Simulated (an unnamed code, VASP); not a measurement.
# CaSiB (CaSiB in the AlB2 type) in two plane-wave programs, part 2 of 2

One calculation is typed for both programs; each brings its own data sets. How far apart do they land? The cell is generated by rule, not measured, and may not be a known phase. The cell is taken from a series of runs on this material, whose earlier steps may have relaxed, scaled, displaced or heated it; both programs get it as it stands.

VASP 6.6.1 and the unnamed code.

So far: Starting point; VASP: relaxation of cell and atoms, PBE, pair 1; the unnamed code: relaxation of cell and atoms, PBE, pair 1; Side by side; the unnamed code: relaxation of cell and atoms, PBE, pair 2.

### Step 6. VASP: relaxation of cell and atoms, PBE, pair 2

Level of this step: PBE; plane waves and PAW (Ca_sv, B, Si); invented cell (VASP).

The same cell, functional, mesh and smearing now go to VASP, with its own data sets.

INCAR reads:

```
SYSTEM = CaSiB
PREC = Accurate
ENCUT = 500
EDIFF = 1E-07
NELM = 120
ISMEAR = 0
SIGMA = 0.1
LREAL = .FALSE.
ALGO = Normal
GGA = PE
NBANDS = 14
LORBIT = 11
LWAVE = .FALSE.
LCHARG = .FALSE.
ISIF = 3
IBRION = 2
NSW = 80
EDIFFG = -0.005
LASPH = .TRUE.
GGA_COMPAT = .FALSE.
NELMIN = 4
KPAR = 2
```

POSCAR reads:

```
CaSiB
1.0
    3.5504880000      0.0000020000      0.0000000000
   -1.7752460000      3.0748120000      0.0000000000
    0.0000000000      0.0000000000      4.3818960000
Ca B Si
1 1 1
Direct
    0.0000000000      0.0000000000      0.0000000000
    0.3333333333      0.6666666667      0.5000000000
    0.6666666667      0.3333333333      0.5000000000
```

KPOINTS reads:

```
Automatic mesh
0
Gamma
9 9 8
0 0 0
```

PAW data sets: Ca_sv, B and Si (PBE family, release 64).

Launch:

```console
$ mpirun -np 2 vasp_std
```

Numbers of over 12 decimals in the logs are rounded to 6 here.

The log of the run:

```text
[... set-up lines as in an earlier step ...]
 entering main loop
       N       E                     dE             d eps       ncg     rms          rms(c)
DAV:   1     0.929179644737E+02    0.92918E+02   -0.75860E+03  1680   0.107E+03
DAV:   2    -0.123191957560E+02   -0.10524E+03   -0.10130E+03  1968   0.267E+02
DAV:   3    -0.156715260450E+02   -0.33523E+01   -0.33059E+01  2520   0.442E+01
DAV:   4    -0.158338146873E+02   -0.16229E+00   -0.16217E+00  2394   0.805E+00
[...]
DAV:  13    -0.151487544277E+02   -0.33682E-06   -0.17431E-06  2542   0.889E-03    0.224E-03
DAV:  14    -0.151487542450E+02    0.18271E-06   -0.99138E-08  1382   0.258E-03    0.578E-04
DAV:  15    -0.151487541778E+02    0.67231E-07   -0.34241E-08  1164   0.146E-03
   1 F= -.15148754E+02 E0= -.15145507E+02  d E =-.151488E+02
[...]
2 F= -.15148895E+02 E0= -.15145667E+02  d E =-.140719E-03
[...]
3 F= -.15148900E+02 E0= -.15145669E+02  d E =-.145736E-03
[...]
4 F= -.15148933E+02 E0= -.15145710E+02  d E =-.331238E-04
 trial-energy change:   -0.000033  1 .order   -0.000033   -0.000052   -0.000014
 step:   1.3294(harm=  1.3294)  dis= 0.00000  next Energy=   -15.148935 (dE=-0.354E-04)
 reached required accuracy - stopping structural energy minimisation
```

Parts of OUTCAR (step 6):

```text
  Total       -0.0034779     -0.0034779     -0.0144415      0.0000000     -0.0000000      0.0000000
  in kB       -0.1163873     -0.1163873     -0.4832876      0.0000000     -0.0000000      0.0000000
  external PRESSURE =      -0.2386874 kB  Pullay stress =       0.0000000 kB

 POSITION                                       TOTAL-FORCE (eV/Angst)
 -----------------------------------------------------------------------------------
      3.55502      0.00000      4.37424        -0.000000      0.000000      0.000000
     -0.00000      2.05249      2.18712         0.000000     -0.000000      0.000000
      1.77751      1.02625      2.18712         0.000000      0.000000      0.000000
 -----------------------------------------------------------------------------------
    total drift:                                0.000001      0.000001      0.000000

  FREE ENERGIE OF THE ION-ELECTRON SYSTEM (eV)
  ---------------------------------------------------
  free  energy   TOTEN  =       -15.1489330379 eV

  energy  without entropy=      -15.1424859809  energy(sigma->0) =      -15.14570951

[... 1 part as in an earlier step ...]

[... 3 further parts left out ...]
[key lines of the parts left out:]
E-fermi :   5.9270
```

### Step 7. Comparison

Both answers:

| quantity | unnamed code | VASP | difference |
| --- | --- | --- | --- |
| volume (Å³) | 47.76 | 47.88 | -0.25 % |
| edge a after relaxation, in the typed setting (Å) | 3.554 | 3.555 | -0.02 % |
| edge c after relaxation, in the typed setting (Å) | 4.365 | 4.374 | -0.20 % |

### Step 8. VASP: zone-centre phonons, PBE

Second derivatives magnify differences that forces hide, and they need a tight electronic threshold.

INCAR reads:

```
SYSTEM = CaSiB
PREC = Accurate
ENCUT = 500
EDIFF = 1E-08
NELM = 120
ISMEAR = 1
SIGMA = 0.2
LREAL = .FALSE.
ALGO = Normal
GGA = PE
NBANDS = 14
LORBIT = 11
LWAVE = .FALSE.
LCHARG = .FALSE.
ISIF = 2
IBRION = 8
LASPH = .TRUE.
GGA_COMPAT = .FALSE.
KPAR = 2
```

POSCAR reads:

```
CaSiB
1.0
    3.5539886235      0.0000024068      0.0000000000
   -1.7769963961      3.0778432293      0.0000000000
    0.0000000000      0.0000000000      4.3675145948
Ca B Si
1 1 1
Direct
    0.0000000000      0.0000000000      0.0000000000
    0.3333333333      0.6666666667      0.5000000000
    0.6666666667      0.3333333333      0.5000000000
```

KPOINTS reads:

```
Automatic mesh
0
Gamma
6 6 4
0 0 0
```

Launch:

```console
$ mpirun -np 2 vasp_std
```

The log of the run:

```text
[... set-up lines as in an earlier step ...]
 entering main loop
       N       E                     dE             d eps       ncg     rms          rms(c)
DAV:   1     0.879338777758E+02    0.87934E+02   -0.75945E+03   588   0.107E+03
DAV:   2    -0.126284362281E+02   -0.10056E+03   -0.96391E+02   696   0.258E+02
DAV:   3    -0.156873817594E+02   -0.30589E+01   -0.30224E+01   850   0.426E+01
DAV:   4    -0.158321038125E+02   -0.14472E+00   -0.14465E+00   848   0.827E+00
[...]
DAV:  13    -0.151635107544E+02   -0.15667E-06   -0.73246E-07   926   0.603E-03    0.145E-03
DAV:  14    -0.151635106039E+02    0.15052E-06   -0.51348E-08   748   0.191E-03    0.331E-04
DAV:  15    -0.151635105964E+02    0.75024E-08   -0.33993E-09   420   0.456E-04
   1 F= -.15163511E+02 E0= -.15162373E+02  d E =-.341335E-02
 Linear response reoptimize wavefunctions to high precision
DAV:   1    -0.151635106052E+02   -0.88114E-08   -0.12506E-09   594   0.235E-04
DAV:   2    -0.151635106051E+02    0.27057E-10   -0.16263E-10   390   0.865E-05
 Linear response DOF=           6
 Linear response progress:
[...]
RMM:  12    -0.179358911464E-01   -0.10338E-07    0.18662E-07  4058   0.786E-05    0.207E-06
RMM:  13    -0.179358836241E-01    0.75223E-08    0.12723E-07  3839   0.409E-05    0.161E-06
RMM:  14    -0.179358919486E-01   -0.83245E-08    0.41146E-08  3742   0.210E-05    0.937E-07
 first order change of Fermi-energy   0.12094E-04
 force on displaced ion       3 direction 1 : -16.694  -0.002   0.000
 Linear response progress:
  Degree of freedom:   6/  6
       N       E                     dE             d eps       ncg     rms          rms(c)
RMM:   1    -0.234465609014E-01   -0.23447E-01    0.24751E-02  1494   0.956E-01
RMM:   2    -0.223301098007E-01    0.11165E-02   -0.15643E-03  1309   0.232E-01    0.574E-02
RMM:   3    -0.225258408395E-01   -0.19573E-03   -0.40687E-04  1239   0.925E-02    0.280E-02
RMM:   4    -0.227653030758E-01   -0.23946E-03   -0.15289E-04  1331   0.512E-02    0.105E-02
[...]
RMM:  11    -0.228205388768E-01    0.17843E-07   -0.16224E-07  1511   0.178E-04    0.835E-06
RMM:  12    -0.228205063837E-01    0.32493E-07   -0.15551E-07  1525   0.879E-05    0.297E-06
RMM:  13    -0.228205004143E-01    0.59694E-08   -0.62442E-08  1581   0.404E-05    0.101E-06
 first order change of Fermi-energy  -0.34513E-04
 force on displaced ion       3 direction 3 :  -0.000   0.000  -5.966
 Linear response finished
```

From OUTCAR (step 8):

```text
  Total       -0.0330040     -0.0330040      0.2088046      0.0000000     -0.0000000      0.0000000
  in kB       -1.1068294     -1.1068294      7.0025076      0.0000000     -0.0000000      0.0000000
  external PRESSURE =       1.5962829 kB  Pullay stress =       0.0000000 kB

 POSITION                                       TOTAL-FORCE (eV/Angst)
 -----------------------------------------------------------------------------------
      0.00000      0.00000      0.00000         0.000000     -0.000000      0.000000
     -0.00000      2.05190      2.18376        -0.000000      0.000000      0.000000
      1.77699      1.02595      2.18376        -0.000000     -0.000000      0.000000
 -----------------------------------------------------------------------------------
    total drift:                               -0.000000      0.000000     -0.000000

[... 2 further parts left out ...]
```

### Step 9. The unnamed code: zone-centre phonons, PBE

The same cell, functional, mesh and smearing now go to the unnamed code, which takes its cutoff from its data sets.

The cell is taken from a series of runs on this material, whose earlier steps may have relaxed, scaled, displaced or heated it; both programs get it as it stands.

input.yaml reads:

```yaml
crystal:
  lattice:
    - [3.5539886235, 2.4068e-06, 0.0]
    - [-1.7769963961, 3.0778432293, 0.0]
    - [0.0, 0.0, 4.3675145948]
  atoms:
    - { symbol: Ca, position: [0.0, 0.0, 0.0] }
    - { symbol: B, position: [0.3333333333, 0.6666666667, 0.5] }
    - { symbol: Si, position: [0.6666666667, 0.3333333333, 0.5] }
kpoints:
  mp_grid: { grid: [6, 6, 4] }
hamiltonian:
  xc: pbe
  pseudopotentials: { kind: paw, paw: { folder: soft_1 } }
scf:
  occupations: { method: methfessel_paxton, width: 0.2 }
output:
  eigenvalues: true
phonons:
  method: dfpt
  qmesh: [2, 2, 2]
  temperatures: { t_max: 1000, t_step: 50 }
  qpath:
    path:
      - [[0.0, 0.0, 0.0], [0.5, 0.0, 0.0], [0.33333333, 0.33333333, 0.0], [0.0, 0.0, 0.0], [0.0, 0.0, 0.5], [0.5, 0.0, 0.5], [0.33333333, 0.33333333, 0.5], [0.0, 0.0, 0.5]]
      - [[0.5, 0.0, 0.5], [0.5, 0.0, 0.0]]
      - [[0.33333333, 0.33333333, 0.5], [0.33333333, 0.33333333, 0.0]]
    npoints: 10
```

Launch:

```console
$ dft run input.yaml --threads 4 --pin off --max-ram 12288MiB --backend cpu --events-out ev --progress --plain --runs-dir out
```

The log of the run:

```text
[...]
Crystal: 3 atoms, lattice volume = 47.775 Å³
Basis set: ecut = 420 eV, 921 PW (Γ), exchange–correlation on 48×48×60 points (8 copies of the dense FFT grid, shifted against one another)
Bands: 13, of which v1, the nominal top of the filled ones, is band 9 counted from 1 (8 counted from 0)
Symmetry: 12 space group operations
k-points: 21 of 144 (time reversal used)
[...]
largest difference from the sums on the solved wave vectors: F 5.70e-2 eV, S 8.93e-5 and C_V 3.23e-5 eV/K
  zero-point energy: 0.188449 eV/cell   skipped modes (ω ≤ 0): 3   left out of the sums: 5.95e-5 of the cell's modes: C_V's classical limit lies that fraction below 3 k_B per atom; for a crystal, a wire or a layer, F and S can be off by more, and a phonons.interpolated_qmesh denser along its periods is the remedy for the sampling
[key lines of the parts left out:]
SCF converged after 9 iterations
Free energy (F): -2609.707785 eV
Fermi energy:    9.150423 eV
```

It took 20 s on 4 threads of Arm Neoverse V1, shared host; peak memory 0.45 GiB.

### Step 10. Side by side

What differs besides the data sets and the points named for the pairs above, as far as they apply: VASP's run holds the zone centre alone. Total energies have different zeros and are not compared.

The two programs side by side:

| quantity | unnamed code | VASP | difference |
| --- | --- | --- | --- |
| optical mode 1 (cm⁻¹) | 216.1 | 218.1 | -0.90 % |
| optical mode 2 to 3 (cm⁻¹) | 232.4 | 233.3 | -0.38 % |
| optical mode 4 (cm⁻¹) | 303.8 | 305.4 | -0.53 % |
| optical mode 5 to 6 (cm⁻¹) | 711.2 | 711.6 | -0.05 % |

Modes are paired by rising frequency, not by their patterns, so a pair may set unlike modes beside each other; they are those without the splitting of longitudinal modes.

### Step 11. Summary of results

* difference in volume (relaxation of cell and atoms, PBE, pair 1): -0.19 %
* difference in volume (relaxation of cell and atoms, PBE, pair 2): -0.25 %
* r.m.s. difference of the optical zone-centre modes, each program's sorted by frequency (zone-centre phonons, PBE): 1.2 cm⁻¹
* difference in optical mode 1 (zone-centre phonons, PBE): -0.9 %

**Reading.** The difference in volume is -0.25 % (relaxation of cell and atoms, PBE, pair 2), within the 1.2 % picked in this series as the mark of a large difference, as far as the stopping tolerances let one tell. Among the rows given in per cent, the largest difference of the zone-centre phonons, PBE pair is in optical mode 1, -0.9 %. 1 further pair of this series is not shown here. Such differences can come from data sets, numerical settings and the points named under the comparisons, not from the functional's error against experiment.

[Lines on the potential files, build, host, timing and source positions are cut from VASP's logs without a mark.]

[Logs are printed without paths, hosts, clocks, repeated set-up lines and the standing remarks that a program may print on its own settings, such as how far it seeks lower states.]

[Hosts, paths, dates, database ids (printed as entryN), source tags and the programs' standing remarks are cut or masked in the printed files.]

[VASP runs that did not converge can be left out without a line of their own.]
